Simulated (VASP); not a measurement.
# TlCuI2 (CuAu-ordered zincblende type (invented)) (P-4m2) in VASP: further runs, part 2 of 2

VASP 6.6.1. Earlier steps stand in the parts before.

## Step 4: Single point, PBE

This run uses another cell than the first one, of 40.56 Å³/atom, 1.194 times its volume.

Input file INCAR:

```
SYSTEM = TlCuI2
  PREC = Accurate
  ENCUT = 520
  EDIFF = 1E-7
  ISMEAR = 0
  SIGMA = 0.01
  LREAL = .FALSE.
  LASPH = .TRUE.
  NELM = 100
  ALGO = Normal
  ISIF = 2
  LWAVE = .FALSE.
  LCHARG = .FALSE.
  GGA = PE
  NBANDS = 27
```

Input file KPOINTS:

```
Automatic mesh
0
G
  6 6 4
  0 0 0
```

Input file POSCAR:

```
TlCuI2
1.0
    4.5422244823      0.0000000000      0.0000000000
    0.0000000000      4.5422244823      0.0000000000
    0.0000000000      0.0000000000      7.8628202676
Cu Tl I
1 1 2
Direct
    0.0000000000      0.0000000000      0.0000000000
    0.5000000000      0.5000000000      0.5000000000
    0.0000000000      0.5000000000      0.1769777429
    0.5000000000      0.0000000000      0.8230222571
```

Potentials or basis: VASP PAW PBE potentials, release 64 (Cu, Tl_d, I).

Launch:

```
$ cat potpaw_PBE.64/Cu/POTCAR potpaw_PBE.64/Tl_d/POTCAR potpaw_PBE.64/I/POTCAR > POTCAR
$ mpirun -np 1 vasp_std > vasp.out
```

OUTCAR:

```text
SYSTEM = TlCuI2
   PREC = Accurate
   ENCUT = 520
   EDIFF = 1E-7
   ISMEAR = 0
   LREAL = .FALSE.
   LASPH = .TRUE.
   NELM = 100
   ISIF = 2
   GGA = PE

 ion  position               nearest neighbor table
   1  0.000  0.000  0.000-   3 2.66   4 2.66   3 2.66   4 2.66
   2  0.500  0.500  0.500-   3 3.41   4 3.41   4 3.41   3 3.41
   3  0.000  0.500  0.177-   1 2.66   1 2.66   2 3.41   2 3.41
   4  0.500  0.000  0.823-   1 2.66   1 2.66   2 3.41   2 3.41

  LATTYP: Found a simple tetragonal cell.
 ALAT       =     4.5422244823
 C/A-ratio  =     1.7310505675

  Lattice vectors:

 A1 = (   4.5422244823,   0.0000000000,   0.0000000000)
 A2 = (   0.0000000000,   4.5422244823,   0.0000000000)
 A3 = (   0.0000000000,   0.0000000000,   7.8628202676)

Analysis of symmetry for initial positions (statically):
=====================================================================
 Subroutine PRICEL returns:
 Original cell was already a primitive cell.

 Routine SETGRP: Setting up the symmetry group for a
 simple tetragonal supercell.

 Subroutine GETGRP returns: Found  8 space group operations
 (whereof  8 operations were pure point group operations)
 out of a pool of 16 trial point group operations.

The static configuration has the point symmetry D_2d.

Analysis of symmetry for dynamics (positions and initial velocities):
=====================================================================
 Subroutine PRICEL returns:
 Original cell was already a primitive cell.

 Routine SETGRP: Setting up the symmetry group for a
 simple tetragonal supercell.

 Subroutine GETGRP returns: Found  8 space group operations
 (whereof  8 operations were pure point group operations)
 out of a pool of 16 trial point group operations.

The dynamic configuration has the point symmetry D_2d.

 Subroutine INISYM returns: Found  8 space group operations
[... 118 lines left out ...]
   IALGO  =     38    algorithm
   IMIX   =      4    mixing-type and parameters
     AMIX     =   0.40;   BMIX     =  1.00
     AMIX_MAG =   1.60;   BMIX_MAG =  1.00
  volume/ion in A,a.u.               =      40.56       273.69
  Fermi-wavevector in a.u.,A,eV,Ry     =   1.009170  1.907054 13.856492  1.018423
  Thomas-Fermi vector in A             =   2.142081
   LORBIT       =      0    0 simple, 1 ext, 2 COOP (PROOUT), +10 PAW based schemes
   GGA     = PE    functional components
   LHFCALC =     F    Hartree Fock is set to
   AEXX    =    0.0000 exact exchange contribution
   IVDW    =     0    specifies the selected vdW correction
   LEPSILON=     F    determine dielectric tensor
   LRPA    =     F    only Hartree local field effects (RPA)
 non-spin polarized calculation
 Gauss-broadening in eV      SIGMA  =   0.01
  energy-cutoff  :      520.00
  volume of cell :      162.22
 maximum number of plane-waves:      4417
 NGX is ok and might be reduce to    36
   NGX = 17   NGY = 17   NGZ = 29

 number of electron      38.0000004 magnetization

 Free energy of the ion-electron system (eV)
  ---------------------------------------------------
  ext. energy  EPLUGINS =         0.00000000
  ---------------------------------------------------
  free energy    TOTEN  =       -10.32694584 eV

  energy without entropy =      -10.32694584  energy(sigma->0) =      -10.32694584

 E-fermi :   2.6753     XC(G=0):  -7.6463

 val. band max:        2.5940207915   @ k =   0.0000   0.0000   0.5000
 cond. band min:       3.5625907378   @ k =   0.5000   0.0000   0.5000
 fundamental gap:      0.9685699463
 Fermi energy:         2.6752904351

 k-point     1 :       0.0000    0.0000    0.0000
  band No.  band energies     occupation
      1     -10.3706      2.00000
      2      -9.9322      2.00000
      3      -8.7975      2.00000
      4      -8.7701      2.00000
      5      -8.7213      2.00000
      6      -8.7213      2.00000
[... 709 lines left out ...]
     26       9.1358      0.00000
     27       9.4615      0.00000

 [... further k-points ...]

------------------------ aborting loop because EDIFF is reached ----------------------------------------

  FORCE on cell =-STRESS in cart. coord.  units (eV):
  Direction    XX          YY          ZZ          XY          YZ          ZX
  --------------------------------------------------------------------------------------
  -------------------------------------------------------------------------------------
  Total        0.0018592      0.0018592     -0.0110253      0.0000000      0.0000000      0.0000000
  in kB        0.0183620      0.0183620     -0.1088894      0.0000000      0.0000000      0.0000000
  external PRESSURE =      -0.0240551 kB  Pullay stress =       0.0000000 kB

 VOLUME and BASIS-vectors are now :
 -----------------------------------------------------------------------------
  energy-cutoff  :      520.00
  volume of cell :      162.22
      direct lattice vectors                 reciprocal lattice vectors
     4.542224482  0.000000000  0.000000000     0.220156446  0.000000000  0.000000000
     0.000000000  4.542224482  0.000000000     0.000000000  0.220156446  0.000000000
     0.000000000  0.000000000  7.862820268     0.000000000  0.000000000  0.127180829

 POSITION                                       TOTAL-FORCE (eV/Angst)
 -----------------------------------------------------------------------------------
      0.00000      0.00000      0.00000         0.000000      0.000000      0.000000
      2.27111      2.27111      3.93141         0.000000      0.000000      0.000000
      0.00000      2.27111      1.39154         0.000000     -0.000000      0.004521
      2.27111      0.00000      6.47128         0.000000      0.000000     -0.004521
 -----------------------------------------------------------------------------------
    total drift:                                0.000000      0.000000      0.000000

  FREE ENERGIE OF THE ION-ELECTRON SYSTEM (eV)
  ---------------------------------------------------
  free  energy   TOTEN  =       -10.3269458352 eV

  energy  without entropy=      -10.3269458352  energy(sigma->0) =      -10.32694584
```

stdout:

```text
POSCAR found type information on POSCAR CuTlI
 POSCAR found :  3 types and       4 ions
 scaLAPACK will be used
 LDA part: xc-table for (Slater+PW92), standard interpolation
 POSCAR, INCAR and KPOINTS ok, starting setup
 FFT: planning ... GRIDC
 FFT: planning ... GRID_SOFT
 FFT: planning ... GRID
 WAVECAR not read
 entering main loop
```

Wall time 91 s (1 thread of AMD EPYC 9R45 (Zen 5), shared host); peak memory 0.32 GiB.

What came out:

* Free energy: -10.3269 eV
* Pressure: 0.0 GPa
* Largest force: 0.005 eV/Å
* Band gap on the k mesh: 0.97 eV, indirect (least direct gap 1.54 eV)

Forces on the atoms (eV/Å):
```
Cu   0.000  0.000  0.000
Tl   0.000  0.000  0.000
I    0.000  0.000  0.005
I    0.000  0.000 -0.005
```

Caveat: spin-orbit coupling is left out, which moves the levels of the heavy elements.

## Step 5: Summary

```csv
cell,k mesh,smearing,gap on the mesh (eV),pressure (GPa),largest force (eV/Å)
"a = 4.581, b = 4.581, c = 6.478 Å, 4 atoms",4 × 4 × 4,gaussian 0.1 eV,0.16,9.7,3.49
"a = 4.542, b = 4.542, c = 7.888 Å, 4 atoms",4 × 4 × 4,gaussian 0.1 eV,0.96,0.0,0.02
"a = 4.542, b = 4.542, c = 7.863 Å, 4 atoms",6 × 6 × 4,gaussian 0.01 eV,0.97,0.0,-
```

Alike in all rows: task single point; level PBE; potentials or basis VASP PAW PBE potentials, release 64 (Cu, Tl_d, I); no spin polarisation; cutoff (eV) 520.

Caveats: spin-orbit coupling is left out, which moves the levels of the heavy elements; forces of over 1 eV/Å act on the atoms, so gaps and moduli don't describe the material at rest (some runs).

Total energies depend on the potentials used, so only differences within one code and one set of settings carry meaning.
